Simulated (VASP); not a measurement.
WSeS, 3 atoms in the cell. The cell holds a slab with vacuum, 3 atoms: a = 3.222 Å, b = 3.222 Å, c = 32.000 Å, α = 90.00°, β = 90.00°, γ = 120.00°. The cell was built by a generator and needn't be a form met in nature.

```yaml
Program: VASP 6.6.1
Task: single point
Functional: PBE
Dispersion: D3(BJ)
Potentials_or_basis: VASP PAW PBE potentials, release 64 (W_sv, S, Se)
Cutoff: 520 eV
k_mesh: 12 × 12 × 1
Occupations: gaussian, width 0.02 eV
Spin: no spin polarisation
Dipole_correction: yes
Further_INCAR_settings: ALGO = Normal; EDIFF = 1e-07; NBANDS = 20
```

Potentials or basis: VASP PAW PBE potentials, release 64 (W_sv, S, Se).

Command:

```sh
$ cat potpaw_PBE.64/W_sv/POTCAR potpaw_PBE.64/S/POTCAR potpaw_PBE.64/Se/POTCAR > POTCAR
$ mpirun -np 1 vasp_std > vasp.out
```

Hardware: 1 thread of Intel(R) Xeon(R) Platinum 8259CL CPU @ 2.50GHz (Skylake/Cascade Lake) (shared host).

How long does it take, and how much memory?

It took 6.1 min on 1 thread of Intel(R) Xeon(R) Platinum 8259CL CPU @ 2.50GHz (Skylake/Cascade Lake), on a shared host, peak memory 0.45 GiB. Counts: scf iterations 26, k points 19.
